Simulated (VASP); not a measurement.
Computed with PW91 GGA, VASP's PBE PAW potentials (set 64) (plane waves; VASP).

VASP ran on this input.

POSCAR:
```
Mg2Si
1
   -0.0000000000     3.1794930741     3.1794930741
    3.1794930741    -0.0000000000     3.1794930741
    3.1794930741     3.1794930741     0.0000000000
Mg Si
2 1
Direct
  0.2500000000   0.2500000000   0.2500000000
  0.7500000000   0.7500000000   0.7500000000
  0.0000000000   1.0000000000   1.0000000000
```

KPOINTS:
```
kpoints
0
Gamma
  7 7 7
```

INCAR:
```
SYSTEM = Mg2Si
PREC = Accurate
ENCUT = 520
EDIFF = 1E-7
NELM = 100
ALGO = Normal
LREAL = .FALSE.
LASPH = .TRUE.
ISMEAR = -5
GGA = 91
LWAVE = .FALSE.
LCHARG = .TRUE.
LORBIT = 11
NEDOS = 601
ISIF = 2
LEFG = .TRUE.
```

POTCAR, in this order: Mg Si (PBE.64 set). Program: vasp_std.

Output of the run:

**OUTCAR**
```
 ion  position               nearest neighbor table
   1  0.250  0.250  0.250-   3 2.75   3 2.75   3 2.75   3 2.75   2 3.18   2 3.18   2 3.18   2 3.18
                             2 3.18   2 3.18
   2  0.750  0.750  0.750-   3 2.75   3 2.75   3 2.75   3 2.75   1 3.18   1 3.18   1 3.18   1 3.18
                             1 3.18   1 3.18
   3  0.000  0.000  0.000-   2 2.75   2 2.75   2 2.75   1 2.75   2 2.75   1 2.75   1 2.75   1 2.75
  LATTYP: Found a face centered cubic cell.
 ALAT       =     6.3589861482
 Subroutine PRICEL returns:
 Original cell was already a primitive cell.
 Subroutine GETGRP returns: Found 48 space group operations
The static configuration has the point symmetry O_h .
The dynamic configuration has the point symmetry O_h .
 Subroutine INISYM returns: Found 48 space group operations
 Subroutine IBZKPT returns following result:
 Found     20 irreducible k-points:

 Following reciprocal coordinates:
            Coordinates               Weight
  0.000000  0.000000  0.000000      1.000000
  0.142857  0.000000  0.000000      8.000000
  0.285714  0.000000  0.000000      8.000000
  0.428571  0.000000  0.000000      8.000000
  0.142857  0.142857  0.000000      6.000000
  0.285714  0.142857  0.000000     24.000000
...
```

OSZICAR:
```
       N       E                     dE             d eps       ncg     rms          rms(c)
DAV:   1     0.479071305651E+01    0.47907E+01   -0.26974E+03   320   0.716E+02
DAV:   2    -0.922230817109E+01   -0.14013E+02   -0.13877E+02   472   0.629E+01
DAV:   3    -0.948872644271E+01   -0.26642E+00   -0.26642E+00   432   0.102E+01
DAV:   4    -0.948970184893E+01   -0.97541E-03   -0.97541E-03   512   0.770E-01
DAV:   5    -0.948970311423E+01   -0.12653E-05   -0.12653E-05   416   0.218E-02    0.344E+00
DAV:   6    -0.898092593902E+01    0.50878E+00   -0.13158E+00   352   0.477E+00    0.189E+00
DAV:   7    -0.891437227053E+01    0.66554E-01   -0.40994E-01   400   0.286E+00    0.910E-01
DAV:   8    -0.891478418655E+01   -0.41192E-03   -0.94451E-03   352   0.769E-01    0.214E-01
DAV:   9    -0.891477655932E+01    0.76272E-05   -0.11363E-04   504   0.783E-02    0.142E-01
DAV:  10    -0.891482909602E+01   -0.52537E-04   -0.12287E-04   360   0.642E-02    0.476E-02
DAV:  11    -0.891482512818E+01    0.39678E-05   -0.71990E-06   384   0.138E-02    0.218E-02
DAV:  12    -0.891482418550E+01    0.94267E-06   -0.72543E-06   336   0.126E-02    0.392E-03
DAV:  13    -0.891482425830E+01   -0.72793E-07   -0.39924E-07   416   0.354E-03
   1 F= -.89148243E+01 E0= -.89148243E+01  d E =0.000000E+00
```

OUTCAR:
```
------------------------ aborting loop because EDIFF is reached ----------------------------------------
  FORCE on cell =-STRESS in cart. coord.  units (eV):
  Direction    XX          YY          ZZ          XY          YZ          ZX
  --------------------------------------------------------------------------------------
  Total       -0.0033583     -0.0033583     -0.0033583      0.0000000      0.0000000     -0.0000000
  in kB       -0.0836993     -0.0836993     -0.0836993      0.0000000      0.0000000     -0.0000000
  external PRESSURE =      -0.0836993 kB  Pullay stress =       0.0000000 kB
  volume of cell :       64.28
      direct lattice vectors                 reciprocal lattice vectors
     0.000000000  3.179493074  3.179493074    -0.157257773  0.157257773  0.157257773
     3.179493074  0.000000000  3.179493074     0.157257773 -0.157257773  0.157257773
     3.179493074  3.179493074  0.000000000     0.157257773  0.157257773 -0.157257773
  FREE ENERGIE OF THE ION-ELECTRON SYSTEM (eV)
  ---------------------------------------------------
  free  energy   TOTEN  =        -8.9148242583 eV

  energy  without entropy=       -8.9148242583  energy(sigma->0) =       -8.91482426

 total charge

# of ion       s       p       d       tot
------------------------------------------
    1        0.180   0.140   0.024   0.344
    2        0.180   0.140   0.024   0.344
    3        0.754   0.955   0.000   1.709
--------------------------------------------------
tot          1.115   1.236   0.048   2.398

 Electric field gradients after diagonalization (V/A^2)
 (convention: |V_zz| > |V_xx| > |V_yy|)
----------------------------------------------------------------------
 ion       V_xx      V_yy      V_zz     asymmetry (V_yy - V_xx)/ V_zz
----------------------------------------------------------------------
   1      -0.000    -0.000     0.000       0.000
   2      -0.000    -0.000     0.000       0.000
   3      -0.000    -0.000     0.000       0.000
```
(Selected blocks of OUTCAR.)

### OUTCAR
```
 val. band max:        3.5458199491   @ k =   0.0000   0.0000   0.0000

 cond. band min:       3.9121609978   @ k =   0.4286   0.4286   0.0000


 Fermi energy:         3.5702856071

 k-point     1 :       0.0000    0.0000    0.0000
  band No.  band energies     occupation
      1      -5.5364      2.00000
      2       3.5458      2.00000
      3       3.5458      2.00000
      4       3.5458      2.00000
      5       5.4082      0.00000
      6       6.1232      0.00000
      7       6.1232      0.00000
      8       6.1232      0.00000

 k-point     2 :       0.1429    0.0000    0.0000
  band No.  band energies     occupation
      1      -5.3552      2.00000
      2       2.1684      2.00000
      3       3.3541      2.00000
      4       3.3541      2.00000
      5       5.5409      0.00000
      6       6.4541      0.00000
      7       6.4541      0.00000
      8       7.0487      0.00000

 k-point     3 :       0.2857    0.0000    0.0000
  band No.  band energies     occupation
      1      -4.8511      2.00000
      2       0.3439      2.00000
      3       3.0489      2.00000
      4       3.0489      2.00000
      5       5.1020      0.00000
      6       6.5040      0.00000
      7       6.5040      0.00000
      8       8.6602      0.00000

 k-point     4 :       0.4286    0.0000    0.0000
  band No.  band energies     occupation
      1      -4.2465      2.00000
      2      -0.9686      2.00000
      3       2.8711      2.00000
      4       2.8711      2.00000
      5       4.8377      0.00000
      6       6.1714      0.00000
      7       6.1714      0.00000
      8       8.6191      0.00000

 k-point     5 :       0.1429    0.1429    0.0000
  band No.  band energies     occupation
      1      -5.2944      2.00000
      2       2.3587      2.00000
      3       2.9373      2.00000
      4       2.9373      2.00000
      5       5.4893      0.00000
      6       6.3966      0.00000
      7       7.0644      0.00000
...
```

The compound is Mg2Si in the antifluorite structure. It was relaxed first.
